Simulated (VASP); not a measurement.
OSZICAR of a VASP run on SiC (wurtzite):

### OSZICAR
```
       N       E                     dE             d eps       ncg     rms          rms(c)
DAV:   1     0.412155709761E+02    0.41216E+02   -0.80661E+03  1872   0.133E+03
DAV:   2    -0.303709400832E+02   -0.71587E+02   -0.66026E+02  2720   0.199E+02
DAV:   3    -0.336944478604E+02   -0.33235E+01   -0.33030E+01  2464   0.427E+01
DAV:   4    -0.337354860804E+02   -0.41038E-01   -0.41009E-01  2348   0.554E+00
DAV:   5    -0.337362051360E+02   -0.71906E-03   -0.71890E-03  2420   0.700E-01    0.123E+01
DAV:   6    -0.301942225358E+02    0.35420E+01   -0.10594E+01  2288   0.207E+01    0.544E+00
DAV:   7    -0.301089359188E+02    0.85287E-01   -0.88690E-01  2412   0.628E+00    0.241E+00
DAV:   8    -0.300934800942E+02    0.15456E-01   -0.46682E-02  2176   0.163E+00    0.540E-01
DAV:   9    -0.300928410636E+02    0.63903E-03   -0.61990E-03  2356   0.612E-01    0.131E-01
DAV:  10    -0.300931067595E+02   -0.26570E-03   -0.74461E-04  2192   0.195E-01    0.548E-02
DAV:  11    -0.300931198031E+02   -0.13044E-04   -0.12304E-04  2232   0.855E-02    0.126E-02
DAV:  12    -0.300931208299E+02   -0.10268E-05   -0.43545E-06  2332   0.173E-02    0.330E-03
DAV:  13    -0.300931212920E+02   -0.46208E-06   -0.32061E-07  2304   0.467E-03    0.187E-03
DAV:  14    -0.300931213365E+02   -0.44513E-07   -0.83278E-09  1344   0.880E-04
   1 F= -.30093121E+02 E0= -.30093121E+02  d E =-.476369E-14
```

Problem. Which electronic solver shows in the log?

Solution. It is blocked Davidson (ALGO = Normal, or the opening steps of other solvers). The INCAR had ALGO = Normal.

Problem. Can the final energy be trusted as converged?

Solution. The run converged. It stopped with EDIFF = 1E-7, NELM = 100 (PBE GGA, plane waves, VASP's PBE PAW potentials (set 64)).

The compound is SiC in the wurtzite structure, the rare 2H polytype. This cell was strained or had an atom moved on purpose.
